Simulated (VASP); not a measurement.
Input for VASP

### INCAR
```
SYSTEM = GaAs
PREC = Accurate
ENCUT = 520
EDIFF = 1E-6
NELM = 60
ALGO = Normal
LREAL = .FALSE.
LASPH = .TRUE.
ISMEAR = 0
SIGMA = 0.05
GGA = PE
LMAXMIX = 4
LWAVE = .FALSE.
LCHARG = .FALSE.
ISIF = 2
```

KPOINTS:
```
Automatic mesh
0
Gamma
6 6 6
0 0 0
```

File POSCAR:
```
GaAs
1
    0.0000000000     2.8250000000     2.8250000000
    2.8250000000     0.0000000000     2.8250000000
    2.8250000000     2.8250000000     0.0000000000
Ga As
1 1
Direct
  0.0000000000   0.0000000000   0.0000000000
  0.2500000000   0.2500000000   0.2500000000
```

POTCAR, in this order: As Ga_d (PBE.64 set). Program: vasp_std.

The resulting files:

**standard output**
```
 POSCAR found type information on POSCAR GaAs
 POSCAR found :  2 types and       2 ions
 Reading from existing POTCAR
 Reading from existing POTCAR
 WARNING: type information on POSCAR and POTCAR are incompatible
 POTCAR overwrites the type information in POSCAR
 typ   1 type information:  Ga As
 WARNING: type information on POSCAR and POTCAR are incompatible
 POTCAR overwrites the type information in POSCAR
 typ   2 type information:  As Ga
 LDA part: xc-table for (Slater+PW92), standard interpolation
 POSCAR, INCAR and KPOINTS ok, starting setup
 WAVECAR not read
 entering main loop
       N       E                     dE             d eps       ncg     rms          rms(c)
DAV:   1     0.773977754224E+02    0.77398E+02   -0.92774E+03   416   0.196E+03
DAV:   2    -0.247646801967E+01   -0.79874E+02   -0.76453E+02   451   0.333E+02
DAV:   3    -0.829521639534E+01   -0.58187E+01   -0.55899E+01   536   0.716E+01
DAV:   4    -0.838809792837E+01   -0.92882E-01   -0.92852E-01   459   0.104E+01
DAV:   5    -0.838983580336E+01   -0.17379E-02   -0.17378E-02   529   0.121E+00    0.292E+00
DAV:   6    -0.824382454234E+01    0.14601E+00   -0.26345E-01   633   0.983E+00    0.177E+00
DAV:   7    -0.822371449954E+01    0.20110E-01   -0.76384E-02   554   0.225E+00    0.568E-01
DAV:   8    -0.822452805695E+01   -0.81356E-03   -0.11112E-02   471   0.147E+00    0.105E-01
DAV:   9    -0.822493189348E+01   -0.40384E-03   -0.11150E-03   509   0.471E-01    0.523E-02
DAV:  10    -0.822500219562E+01   -0.70302E-04   -0.88115E-05   538   0.111E-01    0.288E-02
DAV:  11    -0.822505565968E+01   -0.53464E-04   -0.83357E-05   436   0.805E-02    0.342E-03
DAV:  12    -0.822505593560E+01   -0.27592E-06   -0.13863E-06   401   0.200E-02
   1 F= -.82250559E+01 E0= -.82250559E+01  d E =-.155725E-10
```

File OUTCAR:
```
------------------------ aborting loop because EDIFF is reached ----------------------------------------
  FORCE on cell =-STRESS in cart. coord.  units (eV):
  Direction    XX          YY          ZZ          XY          YZ          ZX
  --------------------------------------------------------------------------------------
  Total        1.0095131      1.0095131      1.0095131      0.0000000     -0.0000000      0.0000000
  in kB       35.8704811     35.8704811     35.8704811      0.0000000     -0.0000000      0.0000000
  external PRESSURE =      35.8704811 kB  Pullay stress =       0.0000000 kB
  volume of cell :       45.09
      direct lattice vectors                 reciprocal lattice vectors
     0.000000000  2.825000000  2.825000000    -0.176991150  0.176991150  0.176991150
     2.825000000  0.000000000  2.825000000     0.176991150 -0.176991150  0.176991150
     2.825000000  2.825000000  0.000000000     0.176991150  0.176991150 -0.176991150
  FREE ENERGIE OF THE ION-ELECTRON SYSTEM (eV)
  ---------------------------------------------------
  free  energy   TOTEN  =        -8.2250559356 eV

  energy  without entropy=       -8.2250559356  energy(sigma->0) =       -8.22505594
```
(Selected blocks of OUTCAR.)

Q: From input and log, find the fault in this run and mend it.

A: The cause: POTCAR lists the elements in another order than POSCAR. The run ends without an error. Against the sound run, the pressure stays essentially unchanged; the band gap stays essentially unchanged. That is so only because exchanging Ga and As in zinc blende gives the same crystal; where the sites of the elements aren't equivalent in this way, the same slip computes another structure or compound. To mend it, use POTCAR Ga_d As of the PBE.64 set.

The mended run (PBE GGA, plane waves, VASP's PBE PAW potentials (set 64)) converges, and its OSZICAR ends with
```
   1 F= -.82250559E+01 E0= -.82250559E+01  d E =-.155746E-10
```

The compound is GaAs in the zinc blende structure. The cell was not relaxed at this level.
